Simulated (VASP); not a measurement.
Method: modified Becke-Johnson potential (mBJ), VASP's PBE PAW potentials (set 64) (plane waves; VASP).

VASP ran on this input.

**KPOINTS**
```
Automatic mesh
0
Gamma
4 4 4
0 0 0
```

INCAR:
```
SYSTEM=Ga4P4
METAGGA=MBJ
ISMEAR=0   # Gaussian
LWAVE=.False.
PREC=Accurate
ENCUT=400   # plane-wave cut-off (eV)
ISIF=0
LMAXMIX=4   # l cut-off of mixed one-centre charges
ALGO=Normal   # blocked Davidson
NELM=200   # most electronic steps
LREAL=.False.   # projection in real space or not
EDIFF=1E-6   # SCF stop (eV)
LASPH=.True.   # aspherical one-centre terms
SIGMA=0.05
LMIXTAU=.True.
LCHARG=.False.
```

File POSCAR:
```
Ga4P4
1
    5.5005576531     0.0000000000     0.0000000000
    0.0000000000     5.5005576531     0.0000000000
    0.0000000000     0.0000000000     5.5005576531
Ga P
4 4
Direct
  0.0000000000   0.0000000000   0.0000000000
  0.5000000000   0.5000000000   0.0000000000
  0.5000000000   0.0000000000   0.5000000000
  0.0000000000   0.5000000000   0.5000000000
  0.2500000000   0.2500000000   0.2500000000
  0.7500000000   0.7500000000   0.2500000000
  0.7500000000   0.2500000000   0.7500000000
  0.2500000000   0.7500000000   0.7500000000
```

POTCAR, in this order: Ga_d P (PBE.64 set). Program: vasp_std. Read from the step before: WAVECAR.

What VASP printed:

**OUTCAR**
```
 ion  position               nearest neighbor table
   1  0.000  0.000  0.000-   5 2.38   6 2.38   7 2.38   8 2.38
   2  0.500  0.500  0.000-   5 2.38   6 2.38   7 2.38   8 2.38
   3  0.500  0.000  0.500-   5 2.38   6 2.38   7 2.38   8 2.38
   4  0.000  0.500  0.500-   5 2.38   6 2.38   7 2.38   8 2.38
   5  0.250  0.250  0.250-   1 2.38   2 2.38   3 2.38   4 2.38
   6  0.750  0.750  0.250-   1 2.38   2 2.38   3 2.38   4 2.38
   7  0.750  0.250  0.750-   1 2.38   2 2.38   3 2.38   4 2.38
   8  0.250  0.750  0.750-   1 2.38   2 2.38   3 2.38   4 2.38
  LATTYP: Found a simple cubic cell.
 ALAT       =     5.5005576531
 Subroutine PRICEL returns following result:
  LATTYP: Found a face centered cubic cell.
 ALAT       =     5.5005576531
 Subroutine GETGRP returns: Found 24 space group operations
The static configuration has the point symmetry T_d .
The dynamic configuration has the point symmetry T_d .
 Subroutine INISYM returns: Found 24 space group operations
 Subroutine IBZKPT returns following result:
 Found     10 irreducible k-points:

 Following reciprocal coordinates:
            Coordinates               Weight
  0.000000  0.000000  0.000000      1.000000
  0.250000  0.000000  0.000000      6.000000
  0.500000  0.000000  0.000000      3.000000
  0.250000  0.250000  0.000000     12.000000
  0.500000  0.250000  0.000000     12.000000
  0.500000  0.500000  0.000000      3.000000
  0.250000  0.250000  0.250000      8.000000
  0.500000  0.250000  0.250000     12.000000
  0.500000  0.500000  0.250000      6.000000
  0.500000  0.500000  0.500000      1.000000
   k-points           NKPTS =     10   k-points in BZ     NKDIM =     10   number of bands    NBANDS=     43
   number of dos      NEDOS =    301   number of ions     NIONS =      8
   total plane-waves  NPLWV =  46656
   dimension x,y,z NGX =    36 NGY =   36 NGZ =   36
   dimension x,y,z NGXF=    72 NGYF=   72 NGZF=   72
   ions per type =               4   4
   PREC   = accura    normal or accurate (medium, high low for compatibility)
   ISTART =      1    job   : 0-new  1-cont  2-samecut
   ICHARG =      0    charge: 1-file 2-atom 10-const
   ISPIN  =      1    spin polarized calculation?
   LNONCOLLINEAR =      F non collinear calculations
   LSORBIT =      F    spin-orbit coupling
   INIWAV =      1    electr: 0-lowe 1-rand  2-diag
   ENCUT  =  400.0 eV  29.40 Ry    5.42 a.u.   8.97  8.97  8.97*2*pi/ulx,y,z
   NELM   =    200;   NELMIN=  2; NELMDL=  0     # of ELM steps
   EDIFF  = 0.1E-05   stopping-criterion for ELM
   LREAL  =      F    real-space projection
   NLSPLINE    = F    spline interpolate recip. space projectors
   LMAXMIX     =    4 max onsite mixed and CHGCAR
   VOSKOWN=      0    Vosko Wilk Nusair interpolation
   EDIFFG = 0.1E-04   stopping-criterion for IOM
   NSW    =      0    number of steps for IOM
   NBLOCK =      1;   KBLOCK =      1    inner block; outer block
   IBRION =     -1    ionic relax: 0-MD 1-quasi-New 2-CG
   NFREE  =      0    steps in history (QN), initial steepest desc. (CG)
   ISIF   =      0    stress and relaxation
   ISYM   =      2    0-nonsym 1-usesym 2-fastsym
   TEIN   =    0.0    initial temperature
   TEBEG  =    0.0;   TEEND  =   0.0 temperature during run
   SMASS  =  -3.00    Nose mass-parameter (am)
   PSTRESS=    0.0 pullay stress
   NELECT =      72.0000    total number of electrons
   EFERMI =   0.00;   METHOD = LEGACY
   ISMEAR =     0;   SIGMA  =   0.05  broadening in eV -4-tet -1-fermi 0-gaus
   IALGO  =     38    algorithm
   LDIAG  =      T    sub-space diagonalisation (order eigenvalues)
   IMIX   =      4    mixing-type and parameters
     AMIX     =   0.40;   BMIX     =  1.00
     AMIX_MAG =   1.60;   BMIX_MAG =  1.00
     AMIN     =   0.10
   METAGGA = MBJ    functional components
   VOSKOWN =     0    Vosko Wilk Nusair interpolation
...
```

File OSZICAR:
```
       N       E                     dE             d eps       ncg     rms          rms(c)
DAV:   1     0.522195554183E+03    0.52220E+03   -0.81733E+00  1200   0.292E+01    0.235E+00
DAV:   2     0.521659049396E+03   -0.53650E+00   -0.71902E+00   916   0.154E+01    0.612E+00
DAV:   3     0.521982045385E+03    0.32300E+00   -0.44431E-01   966   0.459E+00    0.540E+00
DAV:   4     0.523252640191E+03    0.12706E+01   -0.15861E-01  1084   0.282E+00    0.426E+00
DAV:   5     0.524970759787E+03    0.17181E+01   -0.14454E-01   894   0.183E+00    0.227E+00
DAV:   6     0.525960587439E+03    0.98983E+00   -0.14867E-01   884   0.158E+00    0.117E+00
DAV:   7     0.526470950315E+03    0.51036E+00   -0.23120E-02  1158   0.682E-01    0.590E-01
DAV:   8     0.526268622980E+03   -0.20233E+00   -0.13150E-02   899   0.791E-01    0.513E-01
DAV:   9     0.526229757915E+03   -0.38865E-01   -0.30102E-03   943   0.293E-01    0.278E-01
DAV:  10     0.526172749042E+03   -0.57009E-01   -0.35266E-03   896   0.329E-01    0.119E-01
DAV:  11     0.526134687895E+03   -0.38061E-01   -0.74391E-04   937   0.169E-01    0.794E-02
DAV:  12     0.526130713793E+03   -0.39741E-02   -0.12112E-04  1183   0.504E-02    0.662E-02
DAV:  13     0.526098597854E+03   -0.32116E-01   -0.52971E-04  1218   0.226E-01    0.122E-01
DAV:  14     0.526108910865E+03    0.10313E-01   -0.11087E-04   899   0.710E-02    0.941E-02
DAV:  15     0.526111321566E+03    0.24107E-02   -0.37880E-05   862   0.276E-02    0.306E-02
DAV:  16     0.526116463027E+03    0.51415E-02   -0.60598E-06   799   0.130E-02    0.107E-02
DAV:  17     0.526113975212E+03   -0.24878E-02   -0.28545E-06   699   0.100E-02    0.760E-03
DAV:  18     0.526115686579E+03    0.17114E-02   -0.22542E-06   686   0.768E-03    0.268E-03
DAV:  19     0.526113669320E+03   -0.20173E-02   -0.70737E-07   539   0.575E-03    0.197E-03
DAV:  20     0.526114491151E+03    0.82183E-03   -0.19758E-07   484   0.429E-03    0.141E-03
DAV:  21     0.526114633274E+03    0.14212E-03   -0.49627E-08   484   0.173E-03    0.126E-03
DAV:  22     0.526114898167E+03    0.26489E-03   -0.34418E-08   484   0.127E-03    0.426E-04
DAV:  23     0.526114888185E+03   -0.99814E-05   -0.84770E-09   484   0.675E-04    0.238E-04
DAV:  24     0.526114882910E+03   -0.52754E-05   -0.23013E-09   484   0.320E-04    0.180E-04
DAV:  25     0.526114836781E+03   -0.46129E-04   -0.15485E-09   484   0.350E-04    0.103E-04
DAV:  26     0.526114847568E+03    0.10786E-04   -0.11652E-09   484   0.208E-04    0.544E-05
DAV:  27     0.526114815526E+03   -0.32042E-04   -0.52175E-10   484   0.130E-04    0.240E-05
DAV:  28     0.526114822084E+03    0.65577E-05   -0.27958E-10   484   0.107E-04    0.414E-05
DAV:  29     0.526114819518E+03   -0.25664E-05   -0.82373E-11   481   0.676E-05    0.296E-05
DAV:  30     0.526114818872E+03   -0.64586E-06   -0.35215E-11   475   0.437E-05
   1 F= 0.52611482E+03 E0= 0.52611482E+03  d E =-.127968E-12
```

OUTCAR:
```
------------------------ aborting loop because EDIFF is reached ----------------------------------------
  volume of cell :      166.43
      direct lattice vectors                 reciprocal lattice vectors
     5.500557653  0.000000000  0.000000000     0.181799749  0.000000000  0.000000000
     0.000000000  5.500557653  0.000000000     0.000000000  0.181799749  0.000000000
     0.000000000  0.000000000  5.500557653     0.000000000  0.000000000  0.181799749
  FREE ENERGIE OF THE ION-ELECTRON SYSTEM (eV)
  ---------------------------------------------------
  free  energy   TOTEN  =       526.1148188717 eV

  energy  without entropy=      526.1148188717  energy(sigma->0) =      526.11481887

     CMBJ =    1.0000

     CMBJA=   -0.0120

     CMBJB=    1.0230

     CMBJE=    0.5000

    CMBJ =    1.2185
```
(Selected blocks of OUTCAR.)

File OUTCAR:
```
 val. band max:        4.2380560600   @ k =   0.0000   0.0000   0.0000

 cond. band min:       6.7275970713   @ k =   0.2500   0.0000   0.0000


 Fermi energy:         4.4781519122

 k-point     1 :       0.0000    0.0000    0.0000
  band No.  band energies     occupation
      1     -10.4540      2.00000
      2     -10.4539      2.00000
      3     -10.4539      2.00000
      4     -10.3486      2.00000
      5     -10.3486      2.00000
      6     -10.3486      2.00000
      7     -10.2923      2.00000
      8     -10.2923      2.00000
      9     -10.2923      2.00000
     10     -10.2923      2.00000
     11     -10.2923      2.00000
     12     -10.2923      2.00000
     13     -10.2409      2.00000
     14     -10.2409      2.00000
     15     -10.2409      2.00000
     16     -10.2134      2.00000
     17     -10.2134      2.00000
     18     -10.1954      2.00000
     19     -10.1954      2.00000
     20     -10.1954      2.00000
     21      -7.8045      2.00000
     22      -5.0721      2.00000
     23      -5.0721      2.00000
     24      -5.0721      2.00000
     25      -1.9746      2.00000
     26      -1.9746      2.00000
     27      -1.9746      2.00000
     28       1.8042      2.00000
     29       1.8042      2.00000
     30       1.8042      2.00000
     31       1.8042      2.00000
     32       1.8042      2.00000
     33       1.8042      2.00000
     34       4.2381      2.00000
     35       4.2381      2.00000
     36       4.2381      2.00000
     37       6.7299      0.00000
     38       6.7299      0.00000
     39       6.7299      0.00000
     40       6.9359      0.00000
     41       6.9359      0.00000
     42       6.9359      0.00000
     43       6.9653      0.00000

 k-point     2 :       0.2500    0.0000    0.0000
  band No.  band energies     occupation
      1     -10.4469      2.00000
      2     -10.4469      2.00000
      3     -10.4413      2.00000
      4     -10.3678      2.00000
      5     -10.3407      2.00000
...
```

mBJ is a potential without an energy functional, so only the levels count.

The cell is the cubic cell of zinc-blende GaP, four times the primitive one, so its bands are folded: the lowest empty levels listed at Γ come from the primitive cell's X points, and the gap is indirect. The cell's shape comes from a PBE relaxation.
